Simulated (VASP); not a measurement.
Input:

```yaml
crystal:
  lattice:
    - [1.96161, -3.39761, 0.00000]
    - [1.96161, 3.39761, 0.00000]
    - [0.00000, 0.00000, 5.37176]
  atoms:
    - { symbol: Mn, position: [0.00000, 0.00000, 0.50000], spin: 3.0 }
    - { symbol: Mn, position: [0.00000, 0.00000, 0.00000], spin: 3.0 }
    - { symbol: Sb, position: [0.33333, 0.66667, 0.25000], spin: -0.1 }
    - { symbol: Sb, position: [0.66667, 0.33333, 0.75000], spin: -0.1 }
```

Method: PBE GGA with D4 dispersion, VASP's PBE PAW potentials (set 64) (plane waves; VASP 6.6.1). Run with 520 eV cut-off, 9×9×6 Γ-centred mesh, first-order Methfessel-Paxton smearing of 0.10 eV, potentials Mn_pv Sb.

Task: Give the stress tensor in GPa (positive for a compressed cell).

Result: 
```
5.43  0.00  0.00
0.00  5.43  0.00
0.00  0.00  5.45
```
The pressure is its mean diagonal, 5.44 GPa.

The compound is MnSb in the NiAs type structure. This cell is one point of a volume scan, at 0.94 of the reference volume.
